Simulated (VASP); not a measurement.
Consider the following.

```xyz
3
Lattice="0.0000 3.1442 3.1442 3.1442 0.0000 3.1442 3.1442 3.1442 0.0000" Properties=species:S:1:pos:R:3 pbc="T T T"
Ba     0.0000     0.0000     0.0000
F      1.5721     1.5721     1.5721
F      4.7163     4.7163     4.7163
```

The numbers are results of PBE GGA, VASP's PBE PAW potentials (set 64) (plane waves; VASP 6.6.1), not measurements. Numerical set-up: 600 eV cut-off, 6×6×6 Γ-centred mesh, Gaussian smearing of 0.050 eV, potentials Ba_sv F.

Unless said otherwise, spin-orbit coupling is left out, though it shifts the bands of the heavy elements here.

Each row applies one change to this cell, which was relaxed at other settings and keeps the small stress of the first row; at a fixed cut-off the stress holds a Pulay part, so it need not integrate to ΔE exactly. Stress is in GPa, positive when the cell is compressed; gaps are those on the k-mesh, and 0.00 means metallic.

| change | ΔE (meV/atom) | σxx | σyy | σzz | largest shear component, with its sign (GPa) | largest force (eV/Å) | gap (eV) |
|---|---|---|---|---|---|---|---|
| none | 0.0 | -0.22 | -0.22 | -0.22 | 0.00 | 0.000 | 6.59 |
| isotropic strain of +1.5 % | 6.3 | -2.35 | -2.35 | -2.35 | 0.00 | 0.000 | 6.39 |
| isotropic strain of -1.0 % | 3.5 | 1.50 | 1.50 | 1.50 | 0.00 | 0.000 | 6.72 |
| uniaxial strain of +0.5 % along z | 0.1 | -0.40 | -0.40 | -0.65 | 0.00 | 0.000 | 6.56 |
| uniaxial strain of +1.5 % along x | 1.1 | -1.48 | -0.74 | -0.74 | 0.00 | 0.000 | 6.51 |
| shear strain γ_yz = +2.0 % | 0.8 | -0.19 | -0.19 | -0.19 | -0.61 | 0.046 | 6.58 |
| shear strain γ_xz = -2.0 % | 0.8 | -0.19 | -0.19 | -0.19 | 0.61 | 0.046 | 6.58 |
| biaxial strain of -4.0 % in the xz plane | 28.6 | 5.66 | 3.70 | 5.66 | 0.00 | 0.000 | 6.90 |
| uniaxial strain of -0.5 % along z | 0.2 | -0.03 | -0.03 | 0.21 | 0.00 | 0.000 | 6.60 |

Failed runs are left out, and for metals the shear rows, which the mesh's noise covers.

The compound is BaF2 in the fluorite structure.
